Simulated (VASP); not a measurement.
A run of VASP 6.6.1 is set up as follows.

INCAR

```
SYSTEM = Si
  PREC = Accurate
  ENCUT = 520
  EDIFF = 1E-6
  ISMEAR = -1
  SIGMA = 0.08
  LREAL = .FALSE.
  LASPH = .TRUE.
  NELM = 100
  ALGO = Normal
  ISIF = 2
  LWAVE = .FALSE.
  LCHARG = .FALSE.
  GGA = PS
  NBANDS = 11
```

File KPOINTS:

```
regular mesh
0
G
  17 17 9
  0 0 0
```

Contents of POSCAR:

```
Si
1.0
    2.6013581009      0.0000000000      0.0000000000
   -1.3006790504      2.2528421997      0.0000000000
    0.0000000000      0.0000000000      4.2865291170
Si
2
Direct
    0.3333333333      0.6666666667      0.2500000000
    0.6666666667      0.3333333333      0.7500000000
```

Potentials or basis: VASP PAW PBE potentials, release 64 (Si).

The run is started by

```sh
$ cat potpaw_PBE.64/Si/POTCAR > POTCAR
$ mpirun -np 1 vasp_std > vasp.out
```

Question: What does it give for the band gap on the k mesh?

Answer: None (metal or under the smearing width).

Question: Estimate the pressure.

Answer: 12.9 GPa.

Caveat: the PAW data sets were made with another functional, which shifts forces and pressure a little.

The PBEsol single point behind this (2 atoms in its input) took 25 s of wall time on one MPI rank of Intel Xeon Platinum 8259CL (Skylake/Cascade Lake). The host was shared, so the time is rough.
